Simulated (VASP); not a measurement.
A cell of TbFeO3 (relaxed from the tetragonal-perovskite structure, space group P4mm) near equilibrium:

```yaml
crystal:
  lattice:
    - [3.72494, 0.00000, 0.00000]
    - [0.00000, 3.72494, 0.00000]
    - [0.00000, 0.00000, 3.82665]
  atoms:
    - { symbol: Fe, position: [0.50000, 0.50000, 0.41770], spin: 2.4 }
    - { symbol: Tb, position: [0.00000, 0.00000, 0.99304] }
    - { symbol: O, position: [0.50000, 0.50000, 0.91234], spin: 0.1 }
    - { symbol: O, position: [0.50000, 0.00000, 0.39146], spin: 0.1 }
    - { symbol: O, position: [0.00000, 0.50000, 0.39146], spin: 0.1 }
```

These are PBEsol GGA, VASP's PBE PAW potentials (set 64) (plane waves; VASP) values and carry that method's errors.

The 4f electrons are frozen in the core of the lanthanide potential, so 4f levels, which can set the real gap, and their magnetism are missing. The moments were started parallel, and other spin orders were not tried in this run. Nor was a high-spin start: the moment here is far below that of high-spin Fe³⁺, which the real, antiferromagnetic compound has.

```csv
run,ΔE (meV/atom),σxx,σyy,σzz,"largest shear component, with its sign (GPa)",largest force (eV/Å),moment (μB)
as it is,0.0,0.70,0.70,-0.95,0.00,0.016,2.77
after one change,54.3,-0.51,-0.51,5.77,0.00,3.723,2.62
```
Stress is in GPa, positive when the cell is compressed.

Question: Which change was made?
A) biaxial strain of +1.5 % in the yz plane
B) atom 1 (Fe) moved by 0.150 Å along z
C) atom 4 (O) moved by -0.150 Å along z
D) atom 3 (O) moved by -0.075 Å along z

Answer: B, atom 1 (Fe) moved by 0.150 Å along z

The structure was generated: TbFeO3 was put into the tetragonal-perovskite type (P4mm), which need not be its known phase.
